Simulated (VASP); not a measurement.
# CaGaSnH (P1) in VASP: single point with r2SCAN

Aim: the single point of CaGaSnH with r2SCAN.

Everything below comes from runs of VASP 6.6.1. Logs are shortened: lines on timing, memory, paths and dates and some standing lists are left out, and cuts for length are marked.

### Step 1. The cell of the first run

The typed cell holds 4 atoms: a = 4.407 Å, b = 4.430 Å, c = 5.085 Å, α = 89.81°, β = 88.12°, γ = 59.30°.

### Step 2. Single point, r2SCAN

File POSCAR:

```
CaGaSnH
1.0
    2.1742475900      3.8330403600      0.0729533200
   -2.1972861700      3.8463414200      0.0071129700
    0.0745884900      0.0523690200      5.0837187200
H Sn Ga Ca
1 1 1 1
Direct
    0.6894900000      0.6621350000      0.9301200000
    0.3143360000      0.3706200000      0.4514130000
    0.6609770000      0.6751390000      0.6151190000
    0.0520020000      0.9678320000      0.0230070000
```

File INCAR.step1:

```
ALGO = Normal ; EDIFF = 1E-5
ENCUT = 550 ; GGA = PE
GGA_COMPAT = F ; ISMEAR = -1
LASPH = T ; LCHARG = F
LREAL = F ; LWAVE = T
NBANDS = 27 ; NELM = 120
PREC = Accurate ; SIGMA = 0.1
```

File INCAR.step2:

```
ALGO = Normal ; EDIFF = 1E-6
ENCUT = 550 ; GGA_COMPAT = F
ISIF = 2 ; ISMEAR = -1
ISTART = 1 ; LASPH = T
LCHARG = F ; LMIXTAU = T
LREAL = F ; LWAVE = F
METAGGA = R2SCAN ; NBANDS = 27
NELM = 120 ; PREC = Accurate
SIGMA = 0.1
```

File KPOINTS:

```
Automatic mesh
0
Gamma
  5 5 4
  0.5 0.5 0
```

Potentials or basis: VASP PAW PBE potentials, release 64 (H, Sn_d, Ga_d, Ca_sv).

On the command line:

```bash
cat potpaw_PBE.64/H/POTCAR potpaw_PBE.64/Sn_d/POTCAR potpaw_PBE.64/Ga_d/POTCAR potpaw_PBE.64/Ca_sv/POTCAR > POTCAR
cp INCAR.step1 INCAR
mpirun -np 1 vasp_std > vasp.out
cp INCAR.step2 INCAR
mpirun -np 1 vasp_std > vasp.out
```

OUTCAR:

```text
EDIFF = 1E-6
   ENCUT = 550
   ISIF = 2
   ISMEAR = -1
   ISTART = 1
   LASPH = T
   LREAL = F
   METAGGA = R2SCAN
   NELM = 120
   PREC = Accurate

 ion  position               nearest neighbor table
   1  0.689  0.662  0.930-   3 1.61
   2  0.314  0.371  0.451-   3 2.59   3 2.65   3 2.79   4 3.18   4 3.40
   3  0.661  0.675  0.615-   1 1.61   2 2.59   2 2.65   2 2.79   4 3.05
   4  0.052  0.968  0.023-   3 3.05   2 3.18   2 3.40

  LATTYP: Found a triclinic cell.
 ALAT       =     4.4073657859
 B/A-ratio  =     1.0050730406
 C/A-ratio  =     1.1536450158
 COS(alpha) =     0.0032720735
 COS(beta)  =     0.0327443084
 COS(gamma) =     0.5104770846

  Lattice vectors:

 A1 = (   2.1742475900,   3.8330403600,   0.0729533200)
 A2 = (  -2.1972861700,   3.8463414200,   0.0071129700)
 A3 = (   0.0745884900,   0.0523690200,   5.0837187200)

Analysis of symmetry for initial positions (statically):
=====================================================================
 Subroutine PRICEL returns:
 Original cell was already a primitive cell.

 Routine SETGRP: Setting up the symmetry group for a
 triclinic supercell.

 Subroutine GETGRP returns: Found  1 space group operations
 (whereof  1 operations were pure point group operations)
 out of a pool of  2 trial point group operations.

The static configuration has the point symmetry C_1 .

Analysis of symmetry for dynamics (positions and initial velocities):
=====================================================================
 Subroutine PRICEL returns:
 Original cell was already a primitive cell.

 Routine SETGRP: Setting up the symmetry group for a
 triclinic supercell.

 Subroutine GETGRP returns: Found  1 space group operations
 (whereof  1 operations were pure point group operations)
 out of a pool of  2 trial point group operations.

The dynamic configuration has the point symmetry C_1 .

 Subroutine INISYM returns: Found  1 space group operations
 (whereof  1 operations are pure point group operations),
 and found     1 'primitive' translations

----------------------------------------------------------------------------------------

                                     Primitive cell

  volume of cell :      85.3031

  direct lattice vectors                    reciprocal lattice vectors
     2.174247590  3.833040360  0.072953320     0.229222089  0.130955625 -0.004712170
    -2.197286170  3.846341420  0.007112970    -0.228388979  0.129512609  0.002016780
     0.074588490  0.052369020  5.083718720    -0.002969871 -0.002060473  0.196771198

  length of vectors
     4.407365786  4.429724532  5.084535572     0.264034744  0.262562581  0.196804395

  position of ions in fractional coordinates (direct lattice)
     0.689490000  0.662135000  0.930120000
     0.314336000  0.370620000  0.451413000
     0.660977000  0.675139000  0.615119000
     0.052002000  0.967832000  0.023007000

  ion indices of the primitive-cell ions
   primitive index   ion index
                 1           1
                 2           2
                 3           3
                 4           4

----------------------------------------------------------------------------------------

 KPOINTS: Automatic mesh

Automatic generation of k-mesh.
 Grid dimensions read from file:
 generate k-points for:    5    5    4

 Generating k-lattice:

  Cartesian coordinates                     Fractional coordinates (reciprocal lattice)
     0.045844418  0.026191125 -0.000942434     0.200000000 -0.000000000  0.000000000
    -0.045677796  0.025902522  0.000403356    -0.000000000  0.200000000  0.000000000
    -0.000742468 -0.000515118  0.049192800     0.000000000 -0.000000000  0.250000000

  Length of vectors
     0.052806949  0.052512516  0.049201099

  Shift w.r.t. Gamma in fractional coordinates (k-lattice)
     0.500000000  0.500000000  0.000000000

 Subroutine IBZKPT returns following result:
 ===========================================

 Found     51 irreducible k-points:

 Following reciprocal coordinates:
            Coordinates               Weight
  0.100000  0.100000 -0.000000      2.000000
  0.300000  0.100000 -0.000000      2.000000
  0.500000  0.100000 -0.000000      2.000000
 -0.300000  0.100000  0.000000      2.000000
 -0.100000  0.100000  0.000000      2.000000
  0.100000  0.300000 -0.000000      2.000000
[... 16 lines left out ...]
 -0.100000  0.300000  0.250000      2.000000
  0.100000  0.500000  0.250000      2.000000
 [... further k-points ...]
   k-points           NKPTS =     51   k-points in BZ     NKDIM =     51   number of bands    NBANDS=     27
   number of dos      NEDOS =    301   number of ions     NIONS =      4
   total plane-waves  NPLWV =  51840
   dimension x,y,z NGX =    36 NGY =   36 NGZ =   40
   dimension x,y,z NGXF=    72 NGYF=   72 NGZF=   80
   ions per type =               1   1   1   1
   NGX,Y,Z   is equivalent  to a cutoff of  13.58, 13.51, 13.08 a.u.
   NGXF,Y,Z  is equivalent  to a cutoff of  27.16, 27.02, 26.16 a.u.
 SYSTEM =  unknown system
   PREC   = accura    normal or accurate (medium, high low for compatibility)
   ISTART =      1    job   : 0-new  1-cont  2-samecut
   ICHARG =      0    charge: 1-file 2-atom 10-const
   ISPIN  =      1    spin polarized calculation?
   LNONCOLLINEAR =      F non collinear calculations
   LSORBIT =      F    spin-orbit coupling
   LASPH  =      T    aspherical Exc in radial PAW
   ENCUT  =  550.0 eV  40.42 Ry    6.36 a.u.   8.43  8.47  9.72*2*pi/ulx,y,z
   NELM   =    120;   NELMIN=  2; NELMDL=  0     # of ELM steps
   EDIFF  = 0.1E-05   stopping-criterion for ELM
   LREAL  =      F    real-space projection
   EDIFFG = 0.1E-04   stopping-criterion for IOM
   NSW    =      0    number of steps for IOM
   IBRION =     -1    ionic relax: 0-MD 1-quasi-New 2-CG
   NFREE  =      0    steps in history (QN), initial steepest desc. (CG)
   ISIF   =      2    stress and relaxation
   ISYM   =      2    0-nonsym 1-usesym 2-fastsym
   POTIM  = 0.5000    time-step for ionic-motion
   TEBEG  =    0.0;   TEEND  =   0.0 temperature during run
   PSTRESS=    0.0 pullay stress
   NELECT =      38.0000    total number of electrons
   NUPDOWN=      -1.0000    fix difference up-down
   EMIN   =  10.00;   EMAX   =-10.00  energy-range for DOS
   EFERMI =   0.00;   METHOD = LEGACY
   ISMEAR =    -1;   SIGMA  =   0.10  broadening in eV -4-tet -1-fermi 0-gaus
   EFERMI_NEDOS =   21; number of points for ismear=-14 and -15
   IALGO  =     38    algorithm
   IMIX   =      4    mixing-type and parameters
     AMIX     =   0.40;   BMIX     =  1.00
     AMIX_MAG =   1.60;   BMIX_MAG =  1.00
  volume/ion in A,a.u.               =      21.33       143.91
  Fermi-wavevector in a.u.,A,eV,Ry     =   1.250301  2.362726 21.269335  1.563252
  Thomas-Fermi vector in A             =   2.384301
   LORBIT       =      0    0 simple, 1 ext, 2 COOP (PROOUT), +10 PAW based schemes
   METAGGA = R2SCAN    functional components
   LHFCALC =     F    Hartree Fock is set to
   AEXX    =    0.0000 exact exchange contribution
   IVDW    =     0    specifies the selected vdW correction
   LEPSILON=     F    determine dielectric tensor
   LRPA    =     F    only Hartree local field effects (RPA)
 non-spin polarized calculation
  energy-cutoff  :      550.00
  volume of cell :       85.30
 maximum number of plane-waves:      2517
 NGX is ok and might be reduce to    36
   NGX = 17   NGY = 17   NGZ = 19

 number of electron      38.0000008 magnetization

 Free energy of the ion-electron system (eV)
  ---------------------------------------------------
  ext. energy  EPLUGINS =         0.00000000
  ---------------------------------------------------
  free energy    TOTEN  =       -48.34125835 eV

  energy without entropy =      -48.34042759  energy(sigma->0) =      -48.34084297

 E-fermi :   5.1643     XC(G=0): -10.1047

 val. band max:        4.7207971732   @ k =   0.1000   0.1000   0.5000
 cond. band min:       5.6653188298   @ k =   0.5000   0.5000   0.2500
 fundamental gap:      0.9445216566
 Fermi energy:         5.1643480487

 k-point     1 :       0.1000    0.1000   -0.0000
  band No.  band energies     occupation
      1     -38.9897      2.00000
      2     -19.1444      2.00000
      3     -19.0857      2.00000
      4     -19.0735      2.00000
      5     -16.8615      2.00000
      6     -16.8584      2.00000
[... 19 lines left out ...]
     26       8.8711      0.00000
     27       9.2505      0.00000

 k-point     2 :       0.3000    0.1000   -0.0000
  band No.  band energies     occupation
      1     -38.9888      2.00000
      2     -19.1431      2.00000
      3     -19.0966      2.00000
      4     -19.0836      2.00000
      5     -16.8630      2.00000
      6     -16.8541      2.00000
[... 19 lines left out ...]
     26       9.4705      0.00000
     27      10.6156      0.00000

 k-point     3 :       0.5000    0.1000   -0.0000
  band No.  band energies     occupation
      1     -38.9879      2.00000
      2     -19.1421      2.00000
      3     -19.1093      2.00000
      4     -19.0914      2.00000
      5     -16.8642      2.00000
      6     -16.8506      2.00000
[... 19 lines left out ...]
     26      10.1426      0.00000
     27      11.1299      0.00000

 k-point     4 :      -0.3000    0.1000    0.0000
  band No.  band energies     occupation
      1     -38.9882      2.00000
      2     -19.1424      2.00000
      3     -19.1028      2.00000
      4     -19.0904      2.00000
      5     -16.8625      2.00000
      6     -16.8531      2.00000
[... 19 lines left out ...]
     26       9.9514      0.00000
     27      10.6590      0.00000
[... 516 lines left out ...]
      4     -19.0988      2.00000
      5     -16.8587      2.00000
      6     -16.8541      2.00000
[... 19 lines left out ...]
     26      10.1304      0.00000
     27      10.9695      0.00000

 k-point    23 :      -0.1000    0.3000    0.2500
  band No.  band energies     occupation
      1     -38.9883      2.00000
      2     -19.1447      2.00000
      3     -19.1054      2.00000
      4     -19.0862      2.00000
      5     -16.8621      2.00000
      6     -16.8525      2.00000
[... 19 lines left out ...]
     26      10.3065      0.00000
     27      10.9475      0.00000

 k-point    24 :       0.1000    0.5000    0.2500
  band No.  band energies     occupation
      1     -38.9880      2.00000
      2     -19.1442      2.00000
      3     -19.1115      2.00000
      4     -19.0868      2.00000
      5     -16.8625      2.00000
      6     -16.8506      2.00000
[... 19 lines left out ...]
     26       9.7310      0.00000
     27      10.7408      0.00000

 [... further k-points ...]

------------------------ aborting loop because EDIFF is reached ----------------------------------------

  FORCE on cell =-STRESS in cart. coord.  units (eV):
  Direction    XX          YY          ZZ          XY          YZ          ZX
  --------------------------------------------------------------------------------------
  -------------------------------------------------------------------------------------
  Total       -0.1986199     -1.1552795      0.4220700      0.7577998     -0.4447458     -0.9314118
  in kB       -3.7305140    -21.6986662      7.9273946     14.2331315     -8.3532945    -17.4939439
  external PRESSURE =      -5.8339285 kB  Pullay stress =       0.0000000 kB

 VOLUME and BASIS-vectors are now :
 -----------------------------------------------------------------------------
  energy-cutoff  :      550.00
  volume of cell :       85.30
      direct lattice vectors                 reciprocal lattice vectors
     2.174247590  3.833040360  0.072953320     0.229222089  0.130955625 -0.004712170
    -2.197286170  3.846341420  0.007112970    -0.228388979  0.129512609  0.002016780
     0.074588490  0.052369020  5.083718720    -0.002969871 -0.002060473  0.196771198

 POSITION                                       TOTAL-FORCE (eV/Angst)
 -----------------------------------------------------------------------------------
      0.11360      5.23835      4.78348        -0.156755     -0.040123      0.806353
     -0.09724      2.65403      2.32042         1.080199     -0.161333      0.078892
     -0.00047      5.16258      3.18011        -0.488949      0.226114     -0.701892
     -2.01182      3.92314      0.12764        -0.434495     -0.024658     -0.183353
 -----------------------------------------------------------------------------------
    total drift:                               -0.002919      0.000966      0.004934

  FREE ENERGIE OF THE ION-ELECTRON SYSTEM (eV)
  ---------------------------------------------------
  free  energy   TOTEN  =       -48.3412583453 eV

  energy  without entropy=      -48.3404275945  energy(sigma->0) =      -48.34084297
```

Run time: 6.5 min. Hardware: 1 thread of Intel Xeon (Emerald Rapids), shared host; peak memory 0.34 GiB.

What came out:

| Item | Value |
| --- | --- |
| Free energy | -48.3413 eV |
| Pressure | -0.6 GPa |
| Largest force | 1.095 eV/Å |
| Band gap on the k mesh | 0.94 eV (least direct gap 1.56 eV) |

Forces on the atoms (eV/Å):
```
H   -0.157 -0.040  0.806
Sn   1.080 -0.161  0.079
Ga  -0.489  0.226 -0.702
Ca  -0.434 -0.025 -0.183
```

Caveat: the PAW data sets were made with another functional, which shifts forces and pressure a little; spin-orbit coupling is left out, which moves the levels of the heavy elements; a shifted mesh leaves out Γ, where band edges can lie.
